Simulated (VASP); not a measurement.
# CSbHSeO: constrained RPA: how the levels kept from screening move one pair's Coulomb integrals

CSbHSeO, molecule in box, 5 atoms in the cell. PBE, constrained RPA for the effective Coulomb interaction; PAW potentials O_GW, C_GW, Se_GW, Sb_d_GW, H_GW (PBE set).

Room added around the molecule (Å): 8; Target states: HOMO and LUMO; Empty bands asked for: 349; Cutoff of the response function (eV): 80.

## Input

INCAR.step1:
```
SYSTEM = SbHCSeO
ALGO = Normal
EDIFF = 1E-7
ENCUT = 420
GGA = PE
ISMEAR = -1
LASPH = .TRUE.
LCHARG = .FALSE.
LWAVE = .TRUE.
NELM = 150
PREC = Accurate
SIGMA = 0.02
```

INCAR.step2, as INCAR.step1 but for:
```
- NELM = 150
+ LOPTICS = .TRUE.
+ NBANDS = 365
+ NELM = 40
+ NELMIN = 12
```

INCAR.step3:
```
SYSTEM = SbHCSeO
ALGO = CRPA
ENCUT = 420
ENCUTGW = 80
GGA = PE
ISMEAR = -1
LASPH = .TRUE.
LCHARG = .FALSE.
LOCALIZED_BASIS = BLOCH
LWAVE = .FALSE.
NBANDS = 368
NTARGET_STATES = 16 17
PREC = Accurate
PRECFOCK = Fast
SIGMA = 0.02
```

INCAR.step4, as INCAR.step3 but for:
```
+ NCRPA_BANDS = 16 17
```

INCAR.step5 to INCAR.step6 change the same tag again: NCRPA_BANDS = 15 16 17 18, 14 15 16 17 18 19.

KPOINTS:
```
k-points
0
Gamma
  1 1 1
```

POSCAR:
```
SbHCSeO
1.0
   10.5200000000      0.0000000000      0.0000000000
    0.0000000000     11.1300000000      0.0000000000
    0.0000000000      0.0000000000      9.9100000000
O C Se Sb H
1 1 1 1 1
Direct
    0.6196150200      0.3592767300      0.5965489400
    0.5483982900      0.4361051200      0.5663370400
    0.3803849800      0.4477133900      0.4940262300
    0.5218964000      0.6323135600      0.5584561100
    0.5942157900      0.6407232700      0.4034510600
```

Commands (each step's output is kept before the next begins):
```
cat potpaw_PBE.64/O_GW/POTCAR potpaw_PBE.64/C_GW/POTCAR potpaw_PBE.64/Se_GW/POTCAR potpaw_PBE.64/Sb_d_GW/POTCAR potpaw_PBE.64/H_GW/POTCAR > POTCAR
cp INCAR.step1 INCAR
mpirun -np 4 vasp_std > vasp.out
cp INCAR.step2 INCAR
mpirun -np 4 vasp_std > vasp.out
cp INCAR.step3 INCAR
mpirun -np 4 vasp_std > vasp.out
rm WFULL*.tmp
cp INCAR.step4 INCAR
mpirun -np 4 vasp_std > vasp.out
rm WFULL*.tmp
cp INCAR.step5 INCAR
mpirun -np 4 vasp_std > vasp.out
rm WFULL*.tmp
cp INCAR.step6 INCAR
mpirun -np 4 vasp_std > vasp.out
```

## Result

- Smallest screened Coulomb mean in the table (eV): 5.83
- Largest (eV): 5.93

The same integrals with different levels kept from screening:

| Transitions left out of the screening | Number of target states | Screened Coulomb mean (eV) | Screened exchange between states (eV) | Bare exchange between states (eV) |
|---|---|---|---|---|
| nothing | 2 | 5.83 | 0.20 | 0.58 |
| HOMO and LUMO (bands 16 to 17) | 2 | 5.83 | 0.27 | 0.58 |
| HOMO-1 to LUMO+1 (bands 15 to 18) | 2 | 5.85 | 0.28 | 0.58 |
| HOMO-2 to LUMO+2 (bands 14 to 19) | 2 | 5.93 | 0.32 | 0.58 |

Target levels:

| Band | Energy (eV) | Occupation |
|---|---|---|
| 16 | -5.07 | 1.00 |
| 17 | -2.59 | 0.00 |

VASP 6.6.1 took 186 s on 4 cores (Intel Xeon Platinum 8488C (Sapphire Rapids)), a shared host.
